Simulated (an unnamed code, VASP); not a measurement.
# SnO: VASP beside the unnamed code, part 2 of 2

Wanted: the spread between two codes on one cell, functional and k mesh. The cell is generated by rule, not measured, and may not be a known phase. The cell is taken from a series of runs on this material, whose earlier steps may have relaxed, scaled, displaced or heated it; both programs get it as it stands.

VASP 6.6.1 and the unnamed code.

So far. Step 2 (VASP: single point, PBEsol, pair 1): The run ends at a pressure of 1.84 GPa, with forces up to 0.52 eV/Å. Step 3 (unnamed code: single point, PBEsol, pair 1): The run ends at a pressure of 1.83 GPa, with forces up to 0.55 eV/Å.

## (5) VASP: single point, PBEsol, pair 2

Level of this step: PBEsol; plane waves and PAW (Sn_d, O); invented cell (VASP).

A single point takes one fixed geometry, so differences don't come from the geometry; what else differs is listed under the comparison.

File INCAR:

```
SYSTEM = SnO
PREC = Accurate
ENCUT = 600
EDIFF = 1E-06
NELM = 120
ISMEAR = 1
SIGMA = 0.15
LREAL = .FALSE.
ALGO = Normal
GGA = PS
NBANDS = 26
LORBIT = 11
LWAVE = .FALSE.
LCHARG = .FALSE.
ISIF = 2
LASPH = .TRUE.
GGA_COMPAT = .FALSE.
KPAR = 2
```

File POSCAR:

```
SnO
1.0
   -3.0805550157      0.0000000000      0.0000000000
    0.0000000000     -3.0805550157     -3.0805550157
    0.0000000000     -3.0805550157      3.0805550157
Sn O
2 2
Direct
    0.0000000000      0.0035517295      0.9933089913
    0.0000000000      0.4964482705      0.5066910087
    0.5000000000      0.0484296776      0.5912353823
    0.5000000000      0.4515703224      0.9087646177
```

File KPOINTS:

```
Automatic mesh
0
Gamma
12 8 8
0 0 0
```

PAW data sets: Sn_d and O (PBE family, release 64).

Launch:

```console
mpirun -np 2 vasp_std
```

Numbers of over 12 decimals in the logs are rounded to 6 here.

The log of the run:

```text
[banner, memory and clock lines left out]
running    2 mpi-ranks, on    1 nodes
[...]
[... a notice as in an earlier step ...]

 LDA part: xc-table for (Slater+PW92), standard interpolation
 POSCAR, INCAR and KPOINTS ok, starting setup
[...]
entering main loop
       N       E                     dE             d eps       ncg     rms          rms(c)
DAV:   1     0.432643807393E+03    0.43264E+03   -0.22129E+04 12816   0.270E+03
DAV:   2     0.393492325100E+02   -0.39329E+03   -0.38252E+03 12848   0.593E+02
DAV:   3    -0.216850052158E+02   -0.61034E+02   -0.59622E+02 14482   0.196E+02
DAV:   4    -0.245270379722E+02   -0.28420E+01   -0.28258E+01 14054   0.440E+01
[...]
DAV:  12    -0.212404639840E+02   -0.68377E-05   -0.14160E-04 12856   0.815E-02    0.148E-02
DAV:  13    -0.212404638282E+02    0.15583E-06   -0.10010E-05 14818   0.224E-02    0.536E-03
DAV:  14    -0.212404634058E+02    0.42240E-06   -0.42447E-07  6626   0.522E-03
   1 F= -.21240463E+02 E0= -.21240634E+02  d E =0.512547E-03
```

Parts of OUTCAR (step 5):

```text
  Total       -1.6663129      6.8989681      0.5680390      0.0000000      0.1344905      0.0000000
  in kB      -45.6615060    189.0504935     15.5658131      0.0000000      3.6854055      0.0000000
  external PRESSURE =      52.9849335 kB  Pullay stress =       0.0000000 kB

 POSITION                                       TOTAL-FORCE (eV/Angst)
 -----------------------------------------------------------------------------------
      0.00000     -3.07088      3.04900         0.000000     -0.023197     -0.360096
      0.00000     -3.09023      0.03155         0.000000      0.023197      0.360096
     -1.54028     -1.97052      1.67214         0.000000      1.741312      0.449226
     -1.54028     -4.19059      1.40841         0.000000     -1.741312     -0.449226
 -----------------------------------------------------------------------------------
    total drift:                                0.000000     -0.000000      0.000000

  FREE ENERGIE OF THE ION-ELECTRON SYSTEM (eV)
  ---------------------------------------------------
  free  energy   TOTEN  =       -21.2404634058 eV

  energy  without entropy=      -21.2409759531  energy(sigma->0) =      -21.24063425

[... 2 parts as in an earlier step ...]

[... 1 further part left out ...]
[key lines of the parts left out:]
E-fermi :   8.4839
```

The run ends at a pressure of 5.30 GPa, with forces up to 1.8 eV/Å.

## (6) the unnamed code: single point, PBEsol, pair 2

The same cell, functional, mesh and smearing now go to the unnamed code, which takes its cutoff from its data sets.

The cell is taken from a series of runs on this material, whose earlier steps may have relaxed, scaled, displaced or heated it; both programs get it as it stands.

File input.yaml:

```yaml
crystal:
  lattice:
    - [-3.0805550157, 0.0, 0.0]
    - [0.0, -3.0805550157, -3.0805550157]
    - [0.0, -3.0805550157, 3.0805550157]
  atoms:
    - { symbol: Sn, position: [0.0, 0.0035517295, -0.0066910087] }
    - { symbol: Sn, position: [0.0, 0.4964482705, 0.5066910087] }
    - { symbol: O, position: [0.5, 0.0484296776, 0.5912353823] }
    - { symbol: O, position: [0.5, 0.4515703224, -0.0912353823] }
kpoints:
  mp_grid: { grid: [12, 8, 8] }
hamiltonian:
  xc: pbesol
scf:
  occupations: { method: methfessel_paxton, width: 0.15 }
output:
  forces: true
  stress: true
  eigenvalues: true
```

Launch:

```console
dft run input.yaml --threads 4 --pin off --max-ram 7168MiB --backend cpu --events-out ev --progress --plain --runs-dir out
```

The log of the run:

```text
[...]
Crystal: 4 atoms, lattice volume = 58.468 Å³
Basis set: ecut = 420 eV, 1139 PW (Γ), exchange–correlation on 48×60×60 points (8 copies of the dense FFT grid, shifted against one another)
Bands: 24, of which v1, the nominal top of the filled ones, is band 20 counted from 1 (19 counted from 0)
Symmetry: 4 space group operations
[...]
k-points: 238 of 768
[...]
--- Band table (eV; the first three rows and the last of 238) ---
  k-point 0: bands = [... 16 lower, 8.5475, 9.9829, 10.3104, 10.5722, 14.3238, 14.8789, 19.2698, 20.1540]
  k-point 1: bands = [... 16 lower, 8.5840, 9.9834, 10.1641, 10.8051, 14.3346, 14.7778, 18.7291, 19.5231]
  k-point 2: bands = [... 16 lower, 8.6754, 9.8525, 9.9816, 11.3616, 14.1574, 14.7929, 17.8761, 18.4217]
  k-point 237: bands = [... 16 lower, 7.4273, 8.2689, 9.9300, 10.9690, 14.2133, 14.9173, 15.7824, 16.4577]
[key lines of the parts left out:]
SCF converged after 7 iterations
Free energy (F): -13018.417837 eV
Fermi energy:    11.862178 eV
P = ⅓ Tr σ = 5.2397 GPa (52.397 kbar)
```

It took 3.7 s on 4 threads of Arm Neoverse V2, shared host.

The run ends at a pressure of 5.24 GPa, with forces up to 1.8 eV/Å.

## (7) Side by side

Both answers:

```csv
quantity,unnamed code,VASP,difference
pressure (GPa),5.24,5.30,-0.06
```

Forces (eV/Å; atoms numbered as in POSCAR):

```csv
atom,"unnamed code x, y, z","VASP x, y, z"
Sn1,"0.000, -0.009, -0.403","0.000, -0.023, -0.360"
Sn2,"0.000, 0.009, 0.403","0.000, 0.023, 0.360"
O3,"0.000, 1.723, 0.465","0.000, 1.741, 0.449"
O4,"0.000, -1.723, -0.465","0.000, -1.741, -0.449"
```

The forces differ by 21 meV/Å r.m.s., which is 2.8 % of the r.m.s. force of 0.749 eV/Å (both taken over all components).

## (8) What came out

```
r.m.s. force difference (single point, PBEsol, pair 1) : 6.0 % of the r.m.s. force
r.m.s. force difference (single point, PBEsol, pair 2) : 2.8 % of the r.m.s. force
```

What this shows: The r.m.s. force difference is 6.0 % of the r.m.s. force (single point, PBEsol, pair 1), beyond the 3 % picked in this series as the mark of a large difference. What causes the difference of the single point, PBEsol, pair 1 pair stays open here. Such differences can come from data sets, numerical settings and the points named under the comparisons, not from the functional's error against experiment.

[Lines on the potential files, build, host, timing and source positions are cut from VASP's logs without a mark.]

[Logs are printed without paths, hosts, clocks, repeated set-up lines and the standing remarks that a program may print on its own settings, such as how far it seeks lower states.]

[Hosts, paths, dates, database ids (printed as entryN), source tags and the programs' standing remarks are cut or masked in the printed files.]

[VASP runs that did not converge can be left out without a line of their own.]
